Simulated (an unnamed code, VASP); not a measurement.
# Cross-check of Ag2Au (Ag-Au-Ag stack, (111) layers) between VASP and the unnamed code, part 2 of 2

One calculation is typed for both programs; each brings its own data sets. How far apart do they land? The structure shown is the start of the unnamed-code relaxation below; VASP solves that cell, so the two are compared at the walk's first step.

VASP 6.6.1 and the unnamed code.

So far: The structure; the unnamed code: relaxation, PBE.

### Step 3. VASP: single point, PBE, start cell

Level of this step: VASP Kohn-Sham DFT of a periodic cell, PBE, VASP PAW PBE potentials, recommended; plane waves and PAW (Ag, Au) (VASP).

The same cell, functional, mesh and smearing now go to VASP, with its own data sets.

Lines of VASP's logs that name or quote its potential files are left out.

Input file INCAR:

```
  PREC = Accurate
  ENCUT = 520
  EDIFF = 1E-6
  ISMEAR = 1
  SIGMA = 0.2
  LREAL = F
  LASPH = T
  NELM = 80
  ALGO = Normal
  ISIF = 2
  LWAVE = F
  LCHARG = T
  LDIPOL = T
  IDIPOL = 3
  DIPOL = 0.5 0.5 0.236
  GGA = PE
  LELF = T
  LVHAR = T
  LVACPOTAV = T
  NBANDS = 24
```

Input file POSCAR:

```
Ag2Au
1.0
    2.8502389903      0.0000000000      0.0000000000
   -1.4251194952      2.4683793725      0.0000000000
    0.0000000000      0.0000000000     33.2223572600
Ag Au
2 1
Direct
    0.0000000000      0.0000000000      0.1601186718
    0.6666666667      0.3333333333      0.3127911786
    0.3333333333      0.6666666667      0.2364549252
```

Input file KPOINTS:

```
regular mesh
0
Gamma
  12 12 1
```

PAW data sets: Ag and Au (PBE family, release 64).

Command:

```
> mpirun -np 1 vasp_std > vasp.out
```

Numbers of over 12 decimals in the logs are rounded to 6 here.

Log:

```text
[banner, memory and clock lines left out]
POSCAR found type information on POSCAR AgAu
 POSCAR found :  2 types and       3 ions
 LDA part: xc-table for (Slater+PW92), standard interpolation
 POSCAR, INCAR and KPOINTS ok, starting setup
 FFT: planning ... GRIDC
 FFT: planning ... GRID_SOFT
 FFT: planning ... GRID
 WAVECAR not read
 entering main loop
N       E                     dE             d eps       ncg     rms          rms(c)
DAV:   1     0.202953344293E+03    0.20295E+03   -0.12674E+04   912   0.106E+03
DAV:   2    -0.170190929705E+01   -0.20466E+03   -0.19235E+03  1192   0.224E+02
DAV:   3    -0.859851116984E+01   -0.68966E+01   -0.68483E+01  1080   0.450E+01
DAV:   4    -0.865903490906E+01   -0.60524E-01   -0.60516E-01  1168   0.445E+00
DAV:   5    -0.865993931819E+01   -0.90441E-03   -0.90440E-03  1096   0.496E-01    0.913E+00
DAV:   6    -0.801512562013E+01    0.64481E+00   -0.24045E+00  1032   0.122E+01    0.667E+00
DAV:   7    -0.799146730944E+01    0.23658E-01   -0.13499E-01  1024   0.458E+00    0.330E+00
DAV:   8    -0.798528080426E+01    0.61865E-02   -0.28190E-02  1008   0.250E+00    0.621E-01
DAV:   9    -0.798436457649E+01    0.91623E-03   -0.36600E-03  1048   0.863E-01    0.873E-02
DAV:  10    -0.798432952345E+01    0.35053E-04   -0.10199E-03  1008   0.268E-01    0.441E-02
DAV:  11    -0.798430683471E+01    0.22689E-04   -0.87029E-05  1104   0.113E-01    0.127E-02
DAV:  12    -0.798430251473E+01    0.43200E-05   -0.23011E-05  1080   0.288E-02    0.585E-03
DAV:  13    -0.798430838647E+01   -0.58717E-05   -0.31470E-06   800   0.930E-03    0.331E-03
DAV:  14    -0.798433189626E+01   -0.23510E-04   -0.84020E-06   952   0.829E-03    0.345E-03
DAV:  15    -0.798434280399E+01   -0.10908E-04   -0.63570E-07   688   0.314E-03    0.150E-03
DAV:  16    -0.798435675866E+01   -0.13955E-04   -0.10260E-06   704   0.281E-03    0.476E-04
DAV:  17    -0.798436217241E+01   -0.54137E-05   -0.13883E-07   720   0.124E-03    0.464E-04
DAV:  18    -0.798436578580E+01   -0.36134E-05   -0.16908E-07   720   0.144E-03    0.211E-04
DAV:  19    -0.798436733625E+01   -0.15504E-05   -0.52793E-08   688   0.486E-04    0.187E-04
DAV:  20    -0.798436820555E+01   -0.86930E-06   -0.19189E-08   696   0.434E-04
   1 F= -.79843682E+01 E0= -.79856774E+01  d E =0.392756E-02
[... lines that VASP prints between these steps are left out, but for these:]
|                                                                             |
|           W    W    AA    RRRRR   N    N  II  N    N   GGGG   !!!           |
|           W    W   A  A   R    R  NN   N  II  NN   N  G    G  !!!           |
|           W    W  A    A  R    R  N N  N  II  N N  N  G       !!!           |
|           W WW W  AAAAAA  RRRRR   N  N N  II  N  N N  G  GGG   !            |
|           WW  WW  A    A  R   R   N   NN  II  N   NN  G    G                |
|           W    W  A    A  R    R  N    N  II  N    N   GGGG   !!!           |
|                                                                             |
|     Did not find any points to average over, which means that no vacuum     |
|     field-free region was found. Please increase the size of  your cell     |
|     in the dimension of the dipole correction to obtain accurate            |
|     workfunction values.                                                    |
|                                                                             |
```

From OUTCAR (step 3):

```text
 ion  position               nearest neighbor table
   1  0.000  0.000  0.160-   3 3.02   3 3.02   3 3.02
   2  0.667  0.333  0.313-   3 3.02   3 3.02   3 3.02
   3  0.333  0.667  0.236-   2 3.02   1 3.02   2 3.02   1 3.02   1 3.02   2 3.02

----------------------------------------------------------------------------------------

  volume of cell :     233.7349

  direct lattice vectors                    reciprocal lattice vectors
     2.850238990  0.000000000  0.000000000     0.350847772  0.202562056  0.000000000
    -1.425119495  2.468379372  0.000000000     0.000000000  0.405124111  0.000000000
     0.000000000  0.000000000 33.222357260     0.000000000  0.000000000  0.030100212

 Following reciprocal coordinates:
            Coordinates               Weight
  0.000000  0.000000  0.000000      1.000000
  0.083333  0.000000  0.000000      6.000000
  0.166667  0.000000  0.000000      6.000000
  0.250000  0.000000  0.000000      6.000000
  0.333333  0.000000  0.000000      6.000000
  0.416667 -0.000000  0.000000      6.000000
  0.500000  0.000000  0.000000      3.000000
  0.083333  0.083333  0.000000      6.000000
  0.166667  0.083333  0.000000     12.000000
  0.250000  0.083333  0.000000     12.000000
  0.333333  0.083333  0.000000     12.000000
  0.416667  0.083333  0.000000     12.000000
  0.166667  0.166667  0.000000      6.000000
  0.250000  0.166667  0.000000     12.000000
  0.333333  0.166667  0.000000     12.000000
  0.416667  0.166667  0.000000      6.000000
  0.250000  0.250000  0.000000      6.000000
  0.333333  0.250000  0.000000     12.000000
  0.333333  0.333333  0.000000      2.000000
   k-points           NKPTS =     19   k-points in BZ     NKDIM =     19   number of bands    NBANDS=     24
   number of dos      NEDOS =    301   number of ions     NIONS =      3
   total plane-waves  NPLWV = 144000
[...]
9      -5.3220      2.00000
     10      -5.2550      2.00000
     11      -5.0861      2.00000
     12      -4.9003      2.00000
     13      -4.6977      2.00000
     14      -4.6063      2.00000
     15      -4.3404      2.00000
     16      -3.3168      2.00000
     17      -1.9716      2.01029
     18      -0.1136     -0.00000
     19       3.2905      0.00000
     20       4.1566      0.00000
     21       5.2467      0.00000
     22       6.0562      0.00000
     23       6.4904      0.00000
     24       6.5740      0.00000

 k-point    12 :       0.4167    0.0833    0.0000
  band No.  band energies     occupation
      1      -8.3542      2.00000
      2      -7.7083      2.00000
      3      -7.4886      2.00000
      4      -7.3258      2.00000
      5      -6.6819      2.00000
      6      -6.5882      2.00000
      7      -5.8676      2.00000
      8      -5.5352      2.00000
      9      -5.3541      2.00000
     10      -5.0596      2.00000
     11      -4.7096      2.00000
     12      -4.6704      2.00000
     13      -4.5318      2.00000
     14      -4.3816      2.00000
     15      -4.0746      2.00000
     16      -1.6533      0.06323
     17      -0.4248     -0.00000
     18       0.7133     -0.00000
     19       2.1882     -0.00000
     20       3.4568      0.00000
     21       4.3573      0.00000
     22       5.7482      0.00000
     23       6.8350      0.00000
     24       7.7843      0.00000

 k-point    13 :       0.1667    0.1667    0.0000
  band No.  band energies     occupation
      1      -8.1099      2.00000
      2      -7.1862      2.00000
      3      -7.1094      2.00000
      4      -7.0584      2.00000
      5      -6.5314      2.00000
      6      -6.5089      2.00000
      7      -6.3171      2.00000
      8      -6.2304      2.00000
      9      -5.9064      2.00000
     10      -5.8298      2.00000
     11      -5.3446      2.00000
     12      -5.2380      2.00000
     13      -4.8825      2.00000
     14      -4.8545      2.00000
     15      -4.6102      2.00000
     16      -4.3427      2.00000
     17      -3.3454      2.00000
     18      -1.4784     -0.04619
     19       1.7932     -0.00000
     20       4.0270      0.00000
     21       4.8922      0.00000
     22       5.0223      0.00000
     23       5.4661      0.00000
     24       5.5714      0.00000

 k-point    14 :       0.2500    0.1667    0.0000
  band No.  band energies     occupation
      1      -7.7186      2.00000
      2      -7.3403      2.00000
      3      -7.2520      2.00000
      4      -6.8375      2.00000
      5      -6.7007      2.00000
      6      -6.4815      2.00000
      7      -6.1421      2.00000
      8      -5.9733      2.00000
      9      -5.8558      2.00000
     10      -5.7402      2.00000
     11      -5.3514      2.00000
     12      -5.2945      2.00000
     13      -4.8390      2.00000
     14      -4.6534      2.00000
     15      -4.3465      2.00000
     16      -3.2096      2.00000
     17      -2.0627      2.06839
     18      -0.2811     -0.00000
     19       3.1786      0.00000
     20       5.0303      0.00000
     21       5.6192      0.00000
     22       6.1088      0.00000
     23       6.2215      0.00000
     24       6.6626      0.00000

------------------------ aborting loop because EDIFF is reached ----------------------------------------

  FORCE on cell =-STRESS in cart. coord.  units (eV):
  Direction    XX          YY          ZZ          XY          YZ          ZX
  --------------------------------------------------------------------------------------
  augment   250.48169   250.48169   253.77953    -0.00000     0.00000    -0.00000
  -------------------------------------------------------------------------------------
  Total       -0.0653600     -0.0653600     -0.0573935      0.0000000      0.0000000     -0.0000000
  in kB       -0.4480214     -0.4480214     -0.3934137      0.0000000      0.0000000     -0.0000000
  external PRESSURE =      -0.4298188 kB  Pullay stress =       0.0000000 kB

 VOLUME and BASIS-vectors are now :
 -----------------------------------------------------------------------------
  energy-cutoff  :      520.00
  volume of cell :      233.73
      direct lattice vectors                 reciprocal lattice vectors
     2.850238990  0.000000000  0.000000000     0.350847772  0.202562056  0.000000000
    -1.425119495  2.468379372  0.000000000     0.000000000  0.405124111  0.000000000
     0.000000000  0.000000000 33.222357260     0.000000000  0.000000000  0.030100212

 POSITION                                       TOTAL-FORCE (eV/Angst)
 -----------------------------------------------------------------------------------
      0.00000      0.00000      5.31952         0.000000      0.000000      0.005410
      1.42512      0.82279     10.39166        -0.000000     -0.000000     -0.005410
     -0.00000      1.64559      7.85559        -0.000000      0.000000     -0.000000
 -----------------------------------------------------------------------------------
    total drift:                                0.000000     -0.000000      0.000207

  FREE ENERGIE OF THE ION-ELECTRON SYSTEM (eV)
  ---------------------------------------------------
  free  energy   TOTEN  =        -7.9843682056 eV

  energy  without entropy=       -7.9882957653  energy(sigma->0) =       -7.98567739

 vacuum level on the upper side and lower side of the slab         2.971         2.971

[... 5 further parts left out ...]
```

The run ends at a pressure of -0.04 GPa, with forces up to 0.0054 eV/Å.

### Step 4. Side by side

Known differences besides the potentials themselves: the unnamed code cuts the interaction across the vacuum, VASP repeats the sheet with a dipole correction (LDIPOL); the data sets hold 57 valence electrons in the unnamed code (on its PAW soft_1 files) and 33 in VASP; the cutoff is 420 eV in the unnamed code and 520 eV in VASP. Total energies have different zeros and are not compared.

The largest component of a force difference here is 8 meV/Å. Where the cell holds vacuum, a pressure given here is an average over it and none of the material.

### Step 5. Outcome

```yaml
r_m_s_force_difference_single_point_pbe_start_cell: 3.6 meV/Å
```

The r.m.s. force difference is 3.6 meV/Å (single point, PBE, start cell), within the 12 meV/Å picked in this series as the mark of a large difference. The data sets hold unlike numbers of valence electrons (57 in the unnamed code and 33 in VASP), so part of the differences may come from the potentials. 1 further pair of this series is not shown here. How closely two codes agree says nothing of how well the functional describes the real material.

[Lines on the potential files, build, host, timing and source positions are cut from VASP's logs without a mark.]

[Logs are printed without paths, hosts, clocks, repeated set-up lines and the standing remarks that a program may print on its own settings, such as how far it seeks lower states.]

[Hosts, paths, dates, database ids (printed as entryN), source tags and the programs' standing remarks are cut or masked in the printed files.]

[VASP runs that did not converge can be left out without a line of their own.]
